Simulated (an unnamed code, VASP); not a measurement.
## Cross-check of Cu (Cu wire along [110], 3 atoms a period) between VASP and the unnamed code

Aim: how closely do two programs agree when they are given the same cell, functional and k mesh? Of the first pair: The structure shown is the start of the unnamed-code relaxation below; VASP solves that cell, so the two are compared at the walk's first step.

Main program and level: unnamed code; plane waves, with VASP 6.6.1 beside it; PBE.

## 1. Set-up

The cell holds 3 atoms: 3 Cu. Its edges and angles: a = 8.615 Å, b = 9.367 Å, c = 2.567 Å, α = 90.0°, β = 90.0°, γ = 90.0°. Vacuum lies along a and b. The structure's axis is c.

As a file:

```cif
data_structure
_symmetry_space_group_name_H-M 'P 1'
_symmetry_Int_Tables_number 1
_cell_length_a 8.6150
_cell_length_b 9.3670
_cell_length_c 2.5668
_cell_angle_alpha 90.000
_cell_angle_beta 90.000
_cell_angle_gamma 90.000
_cell_volume 207.13
loop_
_atom_site_label
_atom_site_type_symbol
_atom_site_fract_x
_atom_site_fract_y
_atom_site_fract_z
_atom_site_occupancy
Cu1 Cu 0.39466 0.36298 0.00000 1
Cu2 Cu 0.60534 0.49999 0.50000 1
Cu3 Cu 0.39466 0.63700 0.00000 1
```

## 2. The unnamed code: relaxation, PBE

The unnamed code runs on its default PAW (the set named soft_2) files.

The two programs are compared at the cell with which this relaxation starts, whose forces are those of its first step.

Input file input.yaml:

```yaml
crystal:
  lattice:
    - [8.615, 0.0, 0.0]
    - [0.0, 9.367, 0.0]
    - [0.0, 0.0, 2.5667976157]
  atoms:
    - { symbol: Cu, position: [0.394660476, 0.362976407, 0.0] }
    - { symbol: Cu, position: [0.605339524, 0.499989197, 0.5] }
    - { symbol: Cu, position: [0.394660476, 0.637001987, 0.0] }
kpoints:
  mp_grid: { grid: [1, 1, 32] }
scf:
  occupations: { method: fermi_dirac, width: 0.05 }
hamiltonian:
  xc: pbe
relax:
  cell: { fix: [a, b, alpha, beta, gamma] }
  max_steps: 60
```

Launch:

```sh
dft run input.yaml --threads 8 --pin off --max-ram 16384MiB --backend cpu --events-out ev --progress --plain --runs-dir out
```

Numbers of over 12 decimals in the logs are rounded to 6 here.

The program printed:

```text
Engine: dft, aarch64-unknown-linux-gnu
Pseudopotentials: kind: paw
Pseudopotential: Cu, paw, valence charge 19, recommended cutoff 420 eV (normal), Cu.paw
Functional definition: PBE
  parameter kappa = 0.804
  parameter beta = 0.066725
  exchange = pbe_x(kappa = kappa, mu = beta*pi^2/3)
  correlation = pbe_c(beta = beta)
Crystal: 3 atoms, lattice volume = 207.132 Å³
Basis set: ecut = 420 eV, 4059 PW (Γ), exchange–correlation on 120×128×36 points (8 copies of the dense FFT grid, shifted against one another)
Bands: 35, of which v1, the nominal top of the filled ones, is band 29 counted from 1 (28 counted from 0)
Symmetry: 4 space group operations
Space group: Pmm2 (ITA 25), of the structure as read, at distance tolerance 5.9e-5 Å
k-points: 17 of 32
Non-local potential: Cu, projectors of the file, l = 0: 3, l = 1: 2, l = 2: 3, l = 3: 1
PAW form: soft (Blöchl's): semilocal exchange-correlation on the pseudo side does not see the compensation charge
PAW one-centre angular grid: Cu, 590 points (default); XC on 64 Gauss nodes
Initial density: superposition of atomic densities (neutral atoms: chi_scale 0, normalization atom), corrected by the library's trained network
Initial wavefunctions: pseudopotential atomic-orbital guess
Functional: x = pbe(κ = 0.804, μ = 0.219515), c = pbe(β = 0.066725)
SCF iter   1: F=—  HF=-19871.749602 eV  |F-HF|=—  |Δ(HF+E_count)|=         —  Δρ=5.38e-3  dr2=6.89e-2  ethr=1.77e-3  ⟨swp⟩=6.9  Hψ=2647  notcnv=0  defer=1
preconditioner: auto → LDOS  [insulator: Δε(μ)=0.153 eV  Ē_g=5.872 eV  σ=0.050 eV  W_gap=0.58  n_scr=32 (ndim 8)  ℏωp=14.8 eV  f_vac=0.684  D(μ)=1.41/eV (n_scr^D=8)  ε∞_Penn≈7.4  β→1.0]
SCF iter   2: F=—  HF=-19871.768267 eV  |F-HF|=—  |Δ(HF+E_count)|=   1.87e-2  Δρ=1.05e-2  dr2=1.47e-1  ethr=1.21e-4  ⟨swp⟩=3.1  Hψ=1283  notcnv=0  defer=19
SCF iter   3: F=—  HF=-19871.747884 eV  |F-HF|=—  |Δ(HF+E_count)|=   2.04e-2  Δρ=5.17e-3  dr2=3.26e-2  ethr=1.21e-4  ⟨swp⟩=2.4  Hψ=1154  notcnv=0  defer=19
SCF iter   4: F=—  HF=-19871.740693 eV  |F-HF|=—  |Δ(HF+E_count)|=   7.19e-3  Δρ=1.03e-3  dr2=2.19e-3  ethr=5.72e-5  ⟨swp⟩=2.0  Hψ=1027  notcnv=0  defer=19
SCF iter   5: F=—  HF=-19871.740318 eV  |F-HF|=—  |Δ(HF+E_count)|=   3.75e-4  Δρ=3.21e-4  dr2=1.59e-4  ethr=3.84e-6  ⟨swp⟩=2.0  Hψ=908  notcnv=0  defer=19
SCF iter   6: F=—  HF=-19871.740322 eV  |F-HF|=—  |Δ(HF+E_count)|=   4.41e-6  Δρ=2.65e-4  dr2=9.02e-5  ethr=2.79e-7  ⟨swp⟩=2.0  Hψ=857  notcnv=0  defer=19
SCF iter   7: F=—  HF=-19871.740366 eV  |F-HF|=—  |Δ(HF+E_count)|=   4.36e-5  Δρ=2.75e-5  dr2=1.20e-6  ethr=1.58e-7  ⟨swp⟩=2.0  Hψ=890  notcnv=0  defer=19
SCF iter   8: F=-19871.740366 eV  HF=-19871.740366 eV  |F-HF|=2.66e-8  |Δ(HF+E_count)|=   2.12e-8  Δρ=5.05e-6  dr2=9.45e-8  ethr=1.75e-10  ⟨swp⟩=3.5  Hψ=2447  notcnv=0
SCF 1 converged in 8 iterations: F = -19871.740366 eV  dr2 = 9.45e-8
  greatest PAW one-centre occupation: 1.000 electrons in one spin orbital (limit 2), on the Cu atom at site 2 (counted from 0), in its partial waves of l = 0
relax step   1: F+E_penalty+E_count = -19871.74036556 eV  Δ(F+E_penalty+E_count) = +0.000e0 eV  max|allowed force component| = 8.648e-1 eV/Å  Δτ_max = 0.0000 Å  P = -1.920 GPa  Ω = 207.132 Å³  fix = [a, b, alpha, beta, gamma]  reactions: a -1.109, b -1.099 GPa  (8 SCF iters, dr2 threshold 1.00e-7 eV, accepted)
[...]
relax step   3: F+E_penalty+E_count = -19871.97965656 eV  Δ(F+E_penalty+E_count) = -5.381e-2 eV  max|allowed force component| = 2.695e-1 eV/Å  Δτ_max = 0.0486 Å  P = +0.723 GPa  Ω = 190.487 Å³  energy of the carried Pulay correction = +2.137e-3 eV  fix = [a, b, alpha, beta, gamma]  reactions: a +0.505, b +0.460 GPa  (8 SCF iters, dr2 threshold 3.00e-7 eV, accepted)
[...]
relax step   4: F+E_penalty+E_count = -19871.99382079 eV  Δ(F+E_penalty+E_count) = -1.416e-2 eV  max|allowed force component| = 1.143e-2 eV/Å  Δτ_max = 0.0137 Å  P = +0.033 GPa  Ω = 193.825 Å³  energy of the carried Pulay correction = +1.694e-3 eV  fix = [a, b, alpha, beta, gamma]  reactions: a +0.095, b +0.140 GPa  (7 SCF iters, dr2 threshold 3.00e-7 eV, accepted)
[...]
relax step   5: F+E_penalty+E_count = -19871.99407697 eV  Δ(F+E_penalty+E_count) = -2.562e-4 eV  max|allowed force component| = 2.534e-3 eV/Å  Δτ_max = 0.0024 Å  P = +0.078 GPa  Ω = 193.394 Å³  energy of the carried Pulay correction = +1.751e-3 eV  fix = [a, b, alpha, beta, gamma]  reactions: a +0.108, b +0.121 GPa  (7 SCF iters, dr2 threshold 4.54e-8 eV, accepted)
[...]
relax step   6: F+E_penalty+E_count = -19871.99133834 eV  Δ(F+E_penalty+E_count) = +2.739e-3 eV  max|allowed force component| = 2.118e-3 eV/Å  Δτ_max = 0.0000 Å  P = +0.086 GPa  Ω = 193.394 Å³  fix = [a, b, alpha, beta, gamma]  reactions: a +0.114, b +0.125 GPa  stress off target by 1.89e-2 GPa on what of the cell is left free  SCF on the basis re-selected at this cell (its energy is not comparable with the rows above)  (9 SCF iters)
basis re-selected at this cell: Δ(F+E_penalty+E_count) = +2.739e-3 eV, ΔP = +0.008 GPa vs the last step (what re-selecting the basis moved, of the pressure what is left beyond the Pulay correction that the steps carried, after the strain that the cell walked since its last selection, with what the two solves' SCF thresholds leave and, on support functions, any second-order correction that the steps lacked; it is no m [...]
SCF converged after 9 iterations
Free energy (F): -19871.991338 eV
Harris-Foulkes:  -19871.991338 eV  (|F-HF|=0.00e0)
Internal energy: -19871.980910 eV  (E = F + TS)
E sigma→0 (E₀):  -19871.986124 eV
Entropy (-TS):   -0.010428 eV (-3.476 meV/atom)
Fermi energy:    -0.702226 eV
--- Per-component energies (eV) ---
  E_band       = -2026.931867
  E_kinetic    = 899.458664
  E_local      = -34359.626664  (includes V_loc(G=0)·N_el)
  E_nonlocal   = 1185.574599
  E_hartree    = 15984.477946
  E_xc         = -262.523437
  E_vxc        = -338.116028  (∫ρ·V_xc dr)
  E_paw        = -5003.539254  (= ΣΔE_a)
  E_vpaw       = -1383.179286  (= ΣTr[D̂ρ^β])
  E_aug_tail   = 0.000910  (compensation charges beyond the density's cutoff)
  E_ewald      = 1684.196325
  E_smearing   = -0.010428  (= −TS)
  E_closure    = -0.000000  (closes the sum)
  Σ components = -19871.991338   (vs F -19871.991338, Δ=0.00e0)
--- Forces (eV/Å), atoms counted from 1 ---
  atom   1  Cu     0.00104890     0.00103254     0.00000000
  atom   2  Cu    -0.00212760    -0.00000000     0.00000000
  atom   3  Cu     0.00104890    -0.00103254    -0.00000000
  max |Σ_I F_I| component: 2.98e-5 eV/Å
--- Stress (GPa, compression-positive) ---
        0.113724      -0.000000       0.000000
       -0.000000       0.125436       0.000000
        0.000000       0.000000       0.018904
  P = ⅓ Tr σ = 0.0860 GPa (0.860 kbar)
--- Relaxed structure (5 steps of the walk, 5 accepted, 1 SCFs on fresh bases) ---
  F+E_penalty+E_count = -19871.99133834 eV   max|allowed force component| = 2.118e-3 eV/Å   (the final SCF, on the basis selected at the relaxed cell)
  cell:  # Å, volume = 193.3940 Å³
    - [8.615, 0.0, 0.0]
    - [0.0, 9.367, 0.0]
    - [0.0, 0.0, 2.396554]
  atoms:
    - { symbol: Cu, position: [0.396887, 0.370883, 0.0] }
    - { symbol: Cu, position: [0.600887, 0.499989197, 0.5] }
    - { symbol: Cu, position: [0.396887, 0.629095, 0.0] }
```

The job ended after 8.6 s (8 threads of Arm Neoverse V2, shared host; peak memory 0.64 GiB).

## 3. VASP: single point, PBE, start cell, pair 1

The same cell, functional, mesh and smearing now go to VASP, with its own data sets.

Lines of VASP's logs that name or quote its potential files are left out.

Input file INCAR:

```
SYSTEM = Cu
PREC = Accurate
ENCUT = 520
EDIFF = 1E-06
NELM = 120
ISMEAR = -1
SIGMA = 0.05
LREAL = .FALSE.
ALGO = Normal
GGA = PE
NBANDS = 22
LASPH = .TRUE.
LORBIT = 11
LWAVE = .FALSE.
LCHARG = .FALSE.
ISIF = 2
GGA_COMPAT = .FALSE.
```

Input file POSCAR:

```
Cu
1.0
    8.6150000000      0.0000000000      0.0000000000
    0.0000000000      9.3670000000      0.0000000000
    0.0000000000      0.0000000000      2.5667980000
Cu
3
Direct
    0.3946604759      0.3629764065      0.0000000000
    0.6053395241      0.4999892175      0.5000000000
    0.3946604759      0.6370020284      0.0000000000
```

Input file KPOINTS:

```
Automatic mesh
0
Gamma
1 1 32
0 0 0
```

The projector-augmented-wave data sets are Cu (PBE family, release 64).

Launch:

```sh
mpirun -np 1 vasp_std
```

The program printed:

```text
[banner, memory and clock lines left out]
running    1 mpi-ranks, on    1 nodes
 distrk:  each k-point on    1 cores,    1 groups
 distr:  one band on    1 cores,    1 groups

 POSCAR found type information on POSCAR Cu
 POSCAR found :  1 types and       3 ions
 LDA part: xc-table for (Slater+PW92), standard interpolation
 POSCAR, INCAR and KPOINTS ok, starting setup
 FFT: planning ... GRIDC
 FFT: planning ... GRID_SOFT
 FFT: planning ... GRID
 WAVECAR not read
 entering main loop
       N       E                     dE             d eps       ncg     rms          rms(c)
DAV:   1     0.230997909553E+03    0.23100E+03   -0.12225E+04   748   0.137E+03
DAV:   2     0.159599555426E+01   -0.22940E+03   -0.21679E+03   748   0.304E+02
DAV:   3    -0.834893986935E+01   -0.99449E+01   -0.92859E+01   856   0.989E+01
DAV:   4    -0.876925866811E+01   -0.42032E+00   -0.41727E+00   886   0.221E+01
DAV:   5    -0.878122231613E+01   -0.11964E-01   -0.11953E-01   956   0.274E+00    0.903E+00
DAV:   6    -0.830174595299E+01    0.47948E+00   -0.17970E+01   890   0.869E+01    0.581E+00
DAV:   7    -0.748320494501E+01    0.81854E+00   -0.39672E+00   950   0.474E+01    0.842E-01
DAV:   8    -0.749593057651E+01   -0.12726E-01   -0.50173E-01  1030   0.233E+01    0.121E+00
DAV:   9    -0.748289103403E+01    0.13040E-01   -0.10851E-01   958   0.151E+01    0.753E-01
DAV:  10    -0.747613657080E+01    0.67545E-02   -0.72675E-02   908   0.530E+00    0.201E-01
DAV:  11    -0.747513382028E+01    0.10028E-02   -0.35116E-03  1042   0.930E-01    0.189E-01
DAV:  12    -0.747445603589E+01    0.67778E-03   -0.24544E-03   968   0.121E+00    0.602E-02
DAV:  13    -0.747460922237E+01   -0.15319E-03   -0.12611E-03   924   0.907E-01    0.552E-02
DAV:  14    -0.747465537188E+01   -0.46150E-04   -0.19860E-04   820   0.639E-01    0.329E-02
DAV:  15    -0.747468928318E+01   -0.33911E-04   -0.22734E-04   852   0.262E-01    0.239E-02
DAV:  16    -0.747470725358E+01   -0.17970E-04   -0.81315E-05   824   0.318E-01    0.795E-03
DAV:  17    -0.747471421526E+01   -0.69617E-05   -0.11637E-05  1032   0.897E-02    0.347E-03
DAV:  18    -0.747471651595E+01   -0.23007E-05   -0.63840E-07   488   0.258E-02    0.277E-03
DAV:  19    -0.747471636317E+01    0.15278E-06   -0.64937E-07   584   0.215E-02
   1 F= -.74747164E+01 E0= -.74689053E+01  d E =-.116221E-01
```

[end of part 1 of 2]

[Lines on the potential files, build, host, timing and source positions are cut from VASP's logs without a mark.]

[Logs are printed without paths, hosts, clocks, repeated set-up lines and the standing remarks that a program may print on its own settings, such as how far it seeks lower states.]

[Hosts, paths, dates, database ids (printed as entryN), source tags and the programs' standing remarks are cut or masked in the printed files.]

[VASP runs that did not converge can be left out without a line of their own.]
